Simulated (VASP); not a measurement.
# Mn₃SnN: DFT+U run

Mn₃SnN, Pm-3m (no. 221), 5 atoms in the cell. LDA, DFT+U; PAW potentials Sn_d, Mn_pv, N (LDA set).

U: 3 eV on Mn d; Moments started: antiparallel; LDAUTYPE: 2.

## Input

INCAR:
```
PREC = Accurate
ENCUT = 700
EDIFF = 1E-6
NELM = 200
ALGO = Normal
ISMEAR = 0
SIGMA = 0.05
LREAL = F
LASPH = T
LMAXMIX = 4
LORBIT = 11
LWAVE = F
LCHARG = F
GGA = CA
VOSKOWN = 1
ISPIN = 2
MAGMOM = 0 5 -5 5 0
ISIF = 2
AMIX = 0.2
BMIX = 1E-4
AMIX_MAG = 0.8
BMIX_MAG = 1E-4
LDAU = T
LDAUTYPE = 2
LDAUL = -1 2 -1
LDAUU = 0 3 0
LDAUJ = 0 0 0
LDAUPRINT = 1
```

KPOINTS:
```
Automatic mesh
0
Gamma
  8 8 8
  0 0 0
```

POSCAR:
```
Mn3SnN
1.0
    4.0600000000      0.0000000000      0.0000000000
    0.0000000000      4.0600000000      0.0000000000
    0.0000000000      0.0000000000      4.0600000000
Sn Mn N
1 3 1
Direct
    0.0000000000      0.0000000000      0.0000000000
    0.5000000000      0.5000000000      0.0000000000
    0.5000000000      0.0000000000      0.5000000000
    0.0000000000      0.5000000000      0.5000000000
    0.5000000000      0.5000000000      0.5000000000
```

Commands:
```
cat potpaw_LDA.64/Sn_d/POTCAR potpaw_LDA.64/Mn_pv/POTCAR potpaw_LDA.64/N/POTCAR > POTCAR
mpirun -np 4 vasp_std > vasp.out
```

## Result

- Gap (eV): 0.00
- Largest site moment (muB): 3.75

The moments started antiparallel.

Limits: The series keep one set of starting moments; the moments are antiparallel here, which needn't be the real order.

VASP 6.6.1 took 105 s on 4 cores (Intel Xeon Platinum 8488C (Sapphire Rapids)), a shared host.
